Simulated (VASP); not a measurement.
Level of theory: LDA (Ceperley-Alder, Perdew-Zunger), VASP's LDA PAW potentials (set 64) (plane waves; VASP).

VASP input:

### INCAR
```
NELM = 100   # most electronic steps
ENCUT = 520   # plane-wave cut-off (eV)
ICHARG = 11   # fixed density
PREC = Accurate
ISMEAR = 0   # Gaussian
ALGO = Normal   # blocked Davidson
EDIFF = 1E-7   # SCF stop (eV)
LCHARG = .FALSE.
LASPH = .TRUE.   # aspherical one-centre terms
LWAVE = .FALSE.
SYSTEM = TiSe2
LREAL = .FALSE.
LMAXMIX = 4   # l cut-off of mixed one-centre charges
LORBIT = 11   # lm-projected
SIGMA = 0.05
```

POSCAR:
```
TiSe2
1.0
  1.7237090644  -2.9855517421   0.0000000000
  1.7237090644   2.9855517421   0.0000000000
  0.0000000000   0.0000000000   5.7830248163
Ti Se
1 2
Cartesian
  0.0000000000   0.0000000000   0.0000000000
  1.7237090644   0.9951859044   1.5346299827
  1.7237090644  -0.9951859044   4.2483948336
```

**KPOINTS**
```
k-points along high-symmetry lines
10
Line-mode
Reciprocal
  0.000000   0.000000   0.000000 ! GAMMA
  0.500000  -0.000000   0.000000 ! M

  0.500000  -0.000000   0.000000 ! M
  0.333333   0.333333   0.000000 ! K

  0.333333   0.333333   0.000000 ! K
  0.000000   0.000000   0.000000 ! GAMMA

  0.000000   0.000000   0.000000 ! GAMMA
  0.000000   0.000000   0.500000 ! A

  0.000000   0.000000   0.500000 ! A
  0.500000  -0.000000   0.500000 ! L

  0.500000  -0.000000   0.500000 ! L
  0.333333   0.333333   0.500000 ! H

  0.333333   0.333333   0.500000 ! H
  0.000000   0.000000   0.500000 ! A

  0.500000  -0.000000   0.500000 ! L
  0.500000  -0.000000   0.000000 ! M

  0.333333   0.333333   0.500000 ! H
  0.333333   0.333333   0.000000 ! K
```

POTCAR, in this order: Ti_sv Se (LDA.64 set). Program: vasp_std. Read from the step before: CHGCAR.

Output

**OUTCAR**
```
 ion  position               nearest neighbor table
   1  0.000  0.000  0.000-   2 2.51   3 2.51   3 2.51   2 2.51   3 2.51   2 2.51
   2  0.333  0.667  0.265-   1 2.51   1 2.51   1 2.51
   3  0.667  0.333  0.735-   1 2.51   1 2.51   1 2.51
  LATTYP: Found a hexagonal cell.
 ALAT       =     3.4474181852
 C/A-ratio  =     1.6774944337
 Subroutine PRICEL returns:
 Original cell was already a primitive cell.
 Subroutine GETGRP returns: Found 12 space group operations
The static configuration has the point symmetry D_3d.
The dynamic configuration has the point symmetry D_3d.
 Subroutine INISYM returns: Found 12 space group operations
   k-points           NKPTS =     90   k-points in BZ     NKDIM =     90   number of bands    NBANDS=     16
   number of dos      NEDOS =    301   number of ions     NIONS =      3
   total plane-waves  NPLWV =  37632
   dimension x,y,z NGX =    28 NGY =   28 NGZ =   48
   dimension x,y,z NGXF=    56 NGYF=   56 NGZF=   96
   ions per type =               1   2
   PREC   = accura    normal or accurate (medium, high low for compatibility)
   ISTART =      0    job   : 0-new  1-cont  2-samecut
   ICHARG =     11    charge: 1-file 2-atom 10-const
   ISPIN  =      1    spin polarized calculation?
   LNONCOLLINEAR =      F non collinear calculations
   LSORBIT =      F    spin-orbit coupling
...
```

File OSZICAR:
```
       N       E                     dE             d eps       ncg     rms          rms(c)
DAV:   1     0.192052048708E+03    0.19205E+03   -0.12012E+04  2896   0.150E+03
DAV:   2    -0.296408194513E+01   -0.19502E+03   -0.19341E+03  3320   0.376E+02
DAV:   3    -0.189938937405E+02   -0.16030E+02   -0.15510E+02  4512   0.969E+01
DAV:   4    -0.194464881560E+02   -0.45259E+00   -0.44951E+00  3384   0.162E+01
DAV:   5    -0.194678151586E+02   -0.21327E-01   -0.21324E-01  4440   0.278E+00
DAV:   6    -0.194680171272E+02   -0.20197E-03   -0.20197E-03  3400   0.256E-01
DAV:   7    -0.194680214545E+02   -0.43274E-05   -0.43281E-05  4560   0.319E-02
DAV:   8    -0.194680214939E+02   -0.39334E-07   -0.39671E-07  3376   0.302E-03
   1 F= -.19468021E+02 E0= -.19465903E+02  d E =-.423684E-02
```

**OUTCAR**
```
 val. band max:        6.0537445740   @ k =   0.4630   0.0741   0.0000

 cond. band min:       6.0552111551   @ k =   0.0000   0.0000   0.4444



 k-point     1 :       0.0000    0.0000    0.0000
  band No.  band energies     occupation
      1     -51.0224      2.00000
      2     -27.6665      2.00000
      3     -27.6332      2.00000
      4     -27.6332      2.00000
      5      -8.6952      2.00000
      6      -6.9507      2.00000
      7      -0.1724      2.00000
      8       3.3902      2.00000
      9       3.3902      2.00000
     10       6.1855      0.00021
     11       6.1855      0.00021
     12       6.1855      0.00021
     13       6.2317      0.00000
     14       6.3934      0.00000
     15       6.3934      0.00000
     16       9.1421      0.00000

 k-point     2 :       0.0556    0.0000    0.0000
  band No.  band energies     occupation
      1     -51.0221      2.00000
      2     -27.6657      2.00000
      3     -27.6370      2.00000
      4     -27.6340      2.00000
      5      -8.6574      2.00000
      6      -6.9382      2.00000
      7      -0.1233      2.00000
      8       3.2993      2.00000
      9       3.4009      2.00000
     10       5.7363      2.00000
     11       5.8954      1.99999
     12       6.1571      0.00369
     13       6.2066      0.00002
     14       6.6026      0.00000
     15       6.6460      0.00000
     16       9.0326      0.00000

 k-point     3 :       0.1111    0.0000    0.0000
  band No.  band energies     occupation
      1     -51.0210      2.00000
      2     -27.6632      2.00000
      3     -27.6479      2.00000
      4     -27.6365      2.00000
      5      -8.5458      2.00000
      6      -6.9021      2.00000
      7       0.0219      2.00000
      8       3.0590      2.00000
      9       3.4299      2.00000
     10       4.9573      2.00000
     11       5.5199      2.00000
     12       6.0106      1.78472
     13       6.1608      0.00263
     14       6.7637      0.00000
...
```

The density is held fixed in this step, so its total energy and stress have no physical meaning.

The compound is TiSe2 in the 1T layered structure. It was relaxed first, which changed the volume by -9 %.
